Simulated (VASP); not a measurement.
# KCl (I-4m2) in VASP: settings compared

Aim: see how the results for KCl move with the level of theory and the settings. Levels: r2SCAN, HSE06. Tasks: single point.

All numbers are computed with VASP 6.6.1; they aren't measurements. Logs are shortened: lines on timing, memory, paths and dates and some standing lists are left out, and cuts for length are marked.

### Step 1. The cell of the first run

The structure is tetragonal, space group I-4m2 (No. 119). The conventional cell has a = 4.960 Å, b = 4.960 Å, c = 7.250 Å, α = 90.00°, β = 90.00°, γ = 90.00°. K (site symmetry -4m2) has 4 Cl at 3.07 Å as nearest neighbours. Around Cl (site symmetry -4m2) lie 4 K at 3.07 Å.

The cell was built by a generator and needn't be a form met in nature.

### Step 2. Single point, r2SCAN (uniaxial_x strain +3.4%)

POSCAR reads:

```
KCl
1.0
    0.0000000000      3.5072828324      3.5072828324
    3.6247768073      0.0000000000      3.5072828324
    3.6247768073      3.5072828324      0.0000000000
K Cl
1 1
Direct
    0.0000000000      0.0000000000      0.0000000000
    0.2500000000      0.2500000000      0.2500000000
```

INCAR.step1 reads:

```
SYSTEM = KCl
  PREC = Accurate
  ENCUT = 520
  ISMEAR = 0
  SIGMA = 0.01
  LREAL = .FALSE.
  LASPH = .TRUE.
  NELM = 100
  NBANDS = 15
  GGA = PE
  ALGO = Normal
  EDIFF = 1E-4
  LWAVE = .TRUE.
  LCHARG = .FALSE.
```

INCAR.step2 reads:

```
SYSTEM = KCl
  PREC = Accurate
  ENCUT = 520
  EDIFF = 1E-6
  ISMEAR = 0
  SIGMA = 0.01
  LREAL = .FALSE.
  LASPH = .TRUE.
  NELM = 100
  ALGO = Normal
  ISIF = 2
  LWAVE = .FALSE.
  LCHARG = .FALSE.
  METAGGA = R2SCAN
  LMIXTAU = .TRUE.
  NBANDS = 15
  ISTART = 1
```

KPOINTS reads:

```
Automatic mesh
0
G
  6 6 6
  0 0 0
```

Potentials or basis: VASP PAW PBE potentials, release 64 (K_sv, Cl).

Run with:

```bash
$ cat potpaw_PBE.64/K_sv/POTCAR potpaw_PBE.64/Cl/POTCAR > POTCAR
$ cp INCAR.step1 INCAR
$ mpirun -np 1 vasp_std > vasp.out
$ cp INCAR.step2 INCAR
$ mpirun -np 1 vasp_std > vasp.out
```

OUTCAR:

```text
SYSTEM = KCl
   PREC = Accurate
   ENCUT = 520
   EDIFF = 1E-6
   ISMEAR = 0
   LREAL = .FALSE.
   LASPH = .TRUE.
   NELM = 100
   ISIF = 2
   METAGGA = R2SCAN
   ISTART = 1

 ion  position               nearest neighbor table
   1  0.000  0.000  0.000-   2 3.07   2 3.07   2 3.07   2 3.07
   2  0.250  0.250  0.250-   1 3.07   1 3.07   1 3.07   1 3.07

  LATTYP: Found a body centered tetragonal cell.
 ALAT       =     4.9600469487
 C/A-ratio  =     1.4615897167

  Lattice vectors:

 A1 = (   3.6247768073,   0.0000000000,   3.5072828324)
 A2 = (   3.6247768073,   0.0000000000,  -3.5072828324)
 A3 = (  -3.6247768073,   3.5072828324,   0.0000000000)

Analysis of symmetry for initial positions (statically):
=====================================================================
 Subroutine PRICEL returns:
 Original cell was already a primitive cell.

 Routine SETGRP: Setting up the symmetry group for a
 body centered tetragonal supercell.

 Subroutine GETGRP returns: Found  8 space group operations
 (whereof  8 operations were pure point group operations)
 out of a pool of 16 trial point group operations.

The static configuration has the point symmetry D_2d.

Analysis of symmetry for dynamics (positions and initial velocities):
=====================================================================
 Subroutine PRICEL returns:
 Original cell was already a primitive cell.

 Routine SETGRP: Setting up the symmetry group for a
 body centered tetragonal supercell.

 Subroutine GETGRP returns: Found  8 space group operations
 (whereof  8 operations were pure point group operations)
 out of a pool of 16 trial point group operations.

The dynamic configuration has the point symmetry D_2d.

 Subroutine INISYM returns: Found  8 space group operations
 (whereof  8 operations are pure point group operations),
 and found     1 'primitive' translations

----------------------------------------------------------------------------------------

                                     Primitive cell

  volume of cell :      89.1770

  direct lattice vectors                    reciprocal lattice vectors
     0.000000000  3.507282832  3.507282832    -0.137939527  0.142560502  0.142560502
     3.624776807  0.000000000  3.507282832     0.137939527 -0.142560502  0.142560502
     3.624776807  3.507282832  0.000000000     0.137939527  0.142560502 -0.142560502

  length of vectors
     4.960046949  5.043812028  5.043812028     0.244283251  0.244283251  0.244283251

  position of ions in fractional coordinates (direct lattice)
     0.000000000  0.000000000  0.000000000
     0.250000000  0.250000000  0.250000000

  ion indices of the primitive-cell ions
   primitive index   ion index
                 1           1
                 2           2

----------------------------------------------------------------------------------------

 KPOINTS: Automatic mesh

Automatic generation of k-mesh.
 Grid dimensions read from file:
 generate k-points for:    6    6    6

 Generating k-lattice:

  Cartesian coordinates                     Fractional coordinates (reciprocal lattice)
    -0.022989921  0.023760084  0.023760084     0.166666667  0.000000000  0.000000000
     0.022989921 -0.023760084  0.023760084     0.000000000  0.166666667 -0.000000000
     0.022989921  0.023760084 -0.023760084     0.000000000 -0.000000000  0.166666667

  Length of vectors
     0.040713875  0.040713875  0.040713875

  Shift w.r.t. Gamma in fractional coordinates (k-lattice)
     0.000000000  0.000000000  0.000000000

 Subroutine IBZKPT returns following result:
 ===========================================

 Found     30 irreducible k-points:

 Following reciprocal coordinates:
            Coordinates               Weight
  0.000000  0.000000  0.000000      1.000000
  0.166667  0.000000  0.000000      8.000000
  0.333333  0.000000  0.000000      8.000000
  0.500000  0.000000  0.000000      4.000000
  0.166667  0.166667  0.000000      4.000000
  0.333333  0.166667 -0.000000     16.000000
[... 16 lines left out ...]
 -0.333333  0.500000  0.166667      4.000000
  0.333333 -0.333333  0.166667      8.000000
 [... further k-points ...]
   k-points           NKPTS =     30   k-points in BZ     NKDIM =     30   number of bands    NBANDS=     15
   number of dos      NEDOS =    301   number of ions     NIONS =      2
   total plane-waves  NPLWV =  64000
   dimension x,y,z NGX =    40 NGY =   40 NGZ =   40
   dimension x,y,z NGXF=    80 NGYF=   80 NGZF=   80
   ions per type =               1   1
   NGX,Y,Z   is equivalent  to a cutoff of  13.41, 13.18, 13.18 a.u.
   NGXF,Y,Z  is equivalent  to a cutoff of  26.81, 26.37, 26.37 a.u.
 SYSTEM =  KCl
   PREC   = accura    normal or accurate (medium, high low for compatibility)
   ISTART =      1    job   : 0-new  1-cont  2-samecut
   ICHARG =      0    charge: 1-file 2-atom 10-const
   ISPIN  =      1    spin polarized calculation?
   LNONCOLLINEAR =      F non collinear calculations
   LSORBIT =      F    spin-orbit coupling
   LASPH  =      T    aspherical Exc in radial PAW
   ENCUT  =  520.0 eV  38.22 Ry    6.18 a.u.   9.22  9.38  9.38*2*pi/ulx,y,z
   NELM   =    100;   NELMIN=  2; NELMDL=  0     # of ELM steps
   EDIFF  = 0.1E-05   stopping-criterion for ELM
   LREAL  =      F    real-space projection
   EDIFFG = 0.1E-04   stopping-criterion for IOM
   NSW    =      0    number of steps for IOM
   IBRION =     -1    ionic relax: 0-MD 1-quasi-New 2-CG
   NFREE  =      0    steps in history (QN), initial steepest desc. (CG)
   ISIF   =      2    stress and relaxation
   ISYM   =      2    0-nonsym 1-usesym 2-fastsym
   POTIM  = 0.5000    time-step for ionic-motion
   TEBEG  =    0.0;   TEEND  =   0.0 temperature during run
   PSTRESS=    0.0 pullay stress
   NELECT =      16.0000    total number of electrons
   NUPDOWN=      -1.0000    fix difference up-down
   EMIN   =  10.00;   EMAX   =-10.00  energy-range for DOS
   EFERMI =   0.00;   METHOD = LEGACY
   ISMEAR =     0;   SIGMA  =   0.01  broadening in eV -4-tet -1-fermi 0-gaus
   EFERMI_NEDOS =   21; number of points for ismear=-14 and -15
   IALGO  =     38    algorithm
   IMIX   =      4    mixing-type and parameters
     AMIX     =   0.40;   BMIX     =  1.00
     AMIX_MAG =   1.60;   BMIX_MAG =  1.00
  volume/ion in A,a.u.               =      44.59       300.90
  Fermi-wavevector in a.u.,A,eV,Ry     =   0.923345  1.744869 11.599858  0.852565
  Thomas-Fermi vector in A             =   2.048971
   LORBIT       =      0    0 simple, 1 ext, 2 COOP (PROOUT), +10 PAW based schemes
   METAGGA = R2SCAN    functional components
   LHFCALC =     F    Hartree Fock is set to
   AEXX    =    0.0000 exact exchange contribution
   IVDW    =     0    specifies the selected vdW correction
   LEPSILON=     F    determine dielectric tensor
   LRPA    =     F    only Hartree local field effects (RPA)
 non-spin polarized calculation
 Gauss-broadening in eV      SIGMA  =   0.01
  energy-cutoff  :      520.00
  volume of cell :       89.18
 maximum number of plane-waves:      2425
 NGX is ok and might be reduce to    40
   NGX = 19   NGY = 19   NGZ = 19

 number of electron      15.9999999 magnetization

 Free energy of the ion-electron system (eV)
  ---------------------------------------------------
  ext. energy  EPLUGINS =         0.00000000
  ---------------------------------------------------
  free energy    TOTEN  =       -16.21885994 eV

  energy without entropy =      -16.21885994  energy(sigma->0) =      -16.21885994

 E-fermi :  -3.5801     XC(G=0):  -6.2438

 val. band max:       -3.6512203804   @ k =  -0.3333   0.3333   0.3333
 cond. band min:       1.6286494025   @ k =   0.0000   0.0000   0.0000
 fundamental gap:      5.2798697829
 Fermi energy:        -3.5801186425

 k-point     1 :       0.0000    0.0000    0.0000
  band No.  band energies     occupation
      1     -32.1155      2.00000
      2     -15.9445      2.00000
      3     -14.8350      2.00000
      4     -14.8350      2.00000
      5     -14.8292      2.00000
      6      -3.7038      2.00000
      7      -3.6892      2.00000
      8      -3.6892      2.00000
      9       1.6286      0.00000
     10       6.2898      0.00000
     11       6.5294      0.00000
     12       7.2464      0.00000
     13       7.4255      0.00000
     14       7.4255      0.00000
     15       8.3844      0.00000

 k-point     2 :       0.1667    0.0000    0.0000
  band No.  band energies     occupation
      1     -32.1149      2.00000
      2     -15.9878      2.00000
      3     -14.8370      2.00000
      4     -14.8340      2.00000
      5     -14.7847      2.00000
      6      -3.7804      2.00000
      7      -3.6946      2.00000
      8      -3.6811      2.00000
      9       2.0439      0.00000
     10       6.0269      0.00000
     11       6.2066      0.00000
     12       6.9372      0.00000
     13       7.6335      0.00000
     14       7.7831      0.00000
     15       7.8512      0.00000

 k-point     3 :       0.3333    0.0000    0.0000
  band No.  band energies     occupation
      1     -32.1137      2.00000
      2     -16.0647      2.00000
      3     -14.8410      2.00000
      4     -14.8389      2.00000
      5     -14.6988      2.00000
      6      -3.9202      2.00000
      7      -3.6878      2.00000
      8      -3.6654      2.00000
      9       3.0210      0.00000
     10       5.5294      0.00000
     11       5.8760      0.00000
     12       6.0042      0.00000
     13       7.5568      0.00000
     14       7.6663      0.00000
     15       7.7199      0.00000
[... 343 lines left out ...]
 k-point    23 :      -0.3333    0.5000    0.1667
  band No.  band energies     occupation
      1     -32.1123      2.00000
      2     -16.1384      2.00000
      3     -14.8588      2.00000
      4     -14.8585      2.00000
      5     -14.5882      2.00000
      6      -3.9338      2.00000
      7      -3.7683      2.00000
      8      -3.6729      2.00000
      9       3.6395      0.00000
     10       4.5659      0.00000
     11       6.8286      0.00000
     12       6.9413      0.00000
     13       7.1188      0.00000
     14       7.5024      0.00000
     15       8.1733      0.00000

 k-point    24 :       0.3333   -0.3333    0.1667
  band No.  band energies     occupation
      1     -32.1124      2.00000
      2     -16.1261      2.00000
      3     -14.8656      2.00000
      4     -14.8468      2.00000
      5     -14.6068      2.00000
      6      -3.8916      2.00000
      7      -3.7981      2.00000
      8      -3.6800      2.00000
      9       3.7553      0.00000
     10       4.6158      0.00000
     11       6.0598      0.00000
     12       6.4425      0.00000
     13       7.6327      0.00000
     14       7.9258      0.00000
     15       8.2422      0.00000

 [... further k-points ...]

------------------------ aborting loop because EDIFF is reached ----------------------------------------

  FORCE on cell =-STRESS in cart. coord.  units (eV):
  Direction    XX          YY          ZZ          XY          YZ          ZX
  --------------------------------------------------------------------------------------
  -------------------------------------------------------------------------------------
  Total       -0.2395063     -0.2112695     -0.2112695      0.0000000      0.0000000      0.0000000
  in kB       -4.3030335     -3.7957232     -3.7957232      0.0000000      0.0000000      0.0000000
  external PRESSURE =      -3.9648266 kB  Pullay stress =       0.0000000 kB

 VOLUME and BASIS-vectors are now :
 -----------------------------------------------------------------------------
  energy-cutoff  :      520.00
  volume of cell :       89.18
      direct lattice vectors                 reciprocal lattice vectors
     0.000000000  3.507282832  3.507282832    -0.137939527  0.142560502  0.142560502
     3.624776807  0.000000000  3.507282832     0.137939527 -0.142560502  0.142560502
     3.624776807  3.507282832  0.000000000     0.137939527  0.142560502 -0.142560502

 POSITION                                       TOTAL-FORCE (eV/Angst)
 -----------------------------------------------------------------------------------
      0.00000      0.00000      0.00000         0.000000      0.000000      0.000000
      1.81239      1.75364      1.75364         0.000000     -0.000000     -0.000000
 -----------------------------------------------------------------------------------
    total drift:                               -0.000000     -0.000000     -0.000000

  FREE ENERGIE OF THE ION-ELECTRON SYSTEM (eV)
  ---------------------------------------------------
  free  energy   TOTEN  =       -16.2188599385 eV

  energy  without entropy=      -16.2188599385  energy(sigma->0) =      -16.21885994
```

It took 2.8 min on 1 thread of Intel Xeon Platinum 8259CL at 2.50GHz (Skylake/Cascade Lake), shared host; peak memory 0.26 GiB.

Results:

| Property | Result |
| --- | --- |
| Free energy | -16.2189 eV |
| Pressure | -0.4 GPa |
| Band gap on the k mesh | 5.28 eV, indirect (least direct gap 5.32 eV) |

Caveat: the PAW data sets were made with another functional, which shifts forces and pressure a little. A k mesh can miss the band edges.

(Continued in part 2 of 2.)
